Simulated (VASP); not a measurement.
Mg2TeS:

```
CELL_PARAMETERS angstrom
5.12270 0.00000 0.00000
-2.56135 4.43639 0.00000
0.00000 0.00000 4.19133
ATOMIC_POSITIONS crystal
Mg 0.33333 0.66667 0.63286
Mg 0.66667 0.33333 0.36714
Te 0.00000 0.00000 0.00000
S 0.00000 0.00000 0.50000
```

The cell was built by a generator and needn't be a form met in nature.

* Program: VASP 6.6.1
* Task: relaxation of cell and atoms
* Functional: PBE
* Potentials or basis: VASP PAW PBE potentials, release 64 (Mg, Te, S)
* Cutoff: 520 eV
* k mesh: 4 × 4 × 4
* Occupations: gaussian, width 0.15 eV
* Spin: no spin polarisation

At the start: pressure 21.1 GPa; volume 23.81 Å³/atom.

Where does the relaxation end?

Over 19 steps the energy falls by 1896.7 meV/atom and the volume is 22.61 Å³/atom (-5.1 %); space group P-3m1 (No. 164, to 0.05 Å).

Step by step:
```tsv
step	energy change (eV)	largest force (eV/Å)	pressure (GPa)	volume (Å³)
1	0.0000	0.3634	21.09	95.25
2	-4.3157	0.4671	-6.07	139.27
3	-4.4530	0.5650	-3.87	126.49
4	-4.4728	0.5205	-4.87	130.95
5	-4.4766	0.5305	-4.70	129.88
6	-5.1085	0.7675	-3.34	116.08
7	-5.4888	1.3159	0.95	100.29
8	-5.4983	1.5564	2.40	97.20
9	-6.0604	1.7162	1.09	97.24
10	-6.8815	1.4000	-0.46	96.72
11	-7.4159	0.7377	-2.27	93.92
12	-7.5439	0.1524	-2.15	95.26
13	-7.5519	0.0213	-2.22	95.09
14	-7.4795	0.6566	2.11	86.51
15	-7.5747	0.1923	-1.08	92.15
16	-7.5785	0.0026	0.88	89.33
17	-7.5855	0.0828	-0.07	90.59
18	-7.5854	0.0871	-0.01	90.63
19	-7.5869	0.0386	-0.02	90.44
```

Final structure:
```
Mg Te S
1.0
     3.81345    0.00000    0.00000
    -1.90672    3.30254    0.00000
     0.00000    0.00000    7.18085
Mg Te S
2 1 1
Direct
  0.33333 0.66667 0.71676
  0.66667 0.33333 0.28324
  0.00000 0.00000 0.00000
  0.00000 0.00000 0.50000
```

Caveat: the k mesh is coarse (spacing up to 0.37 Å⁻¹), so the values aren't converged.

Cost: the PBE cell relaxation behind this (4 atoms in its input) needed 74 s on one MPI rank of AMD EPYC 9R45 (Zen 5). The command was `mpirun -np 1 vasp_std > vasp.out`. The host was shared, so the time is rough.
